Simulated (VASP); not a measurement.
ZnCdSe₂ (space group R3m, an ordered model of the alloy of ZnSe and CdSe): the formation energy from VASP (plane waves, PAW) at several levels of theory. The references are the elements' solids at the same level; no temperature or zero-point terms are added.    Without a dispersion term in the relaxation, distances and binding between the chains of the trigonal selenium reference are unreliable, and so is its share in the formation energy. The compound itself is a tetrahedral network without such weakly bound parts.

```tsv
level	formation energy (eV/atom)
LDA	-0.579
PBEsol	-0.590
```

The cell of the LDA run:

```cif
data_CdSe2Zn
_chemical_formula_sum 'Zn1 Cd1 Se2'
_space_group_name_H-M_alt 'P 1'
_space_group_IT_number 1
_cell_length_a 7.13115
_cell_length_b 7.13115
_cell_length_c 7.13115
_cell_angle_alpha 33.264
_cell_angle_beta 33.264
_cell_angle_gamma 33.264
loop_
_space_group_symop_operation_xyz
  'x, y, z'
loop_
_atom_site_label
_atom_site_type_symbol
_atom_site_fract_x
_atom_site_fract_y
_atom_site_fract_z
_atom_site_occupancy
Zn1 Zn 0.49922 0.49922 0.49922 1
Cd1 Cd 0.00211 0.00211 0.00211 1
Se1 Se 0.13045 0.13045 0.13045 1
Se2 Se 0.61821 0.61821 0.61821 1
```

Only levels that ran to the end are used. Left out are those held back, those with too coarse a band path, GW runs whose mesh misses a band edge, hybrids' fits of cells that aren't cubic and levels without matching references; a question may draw on a part of the rest.
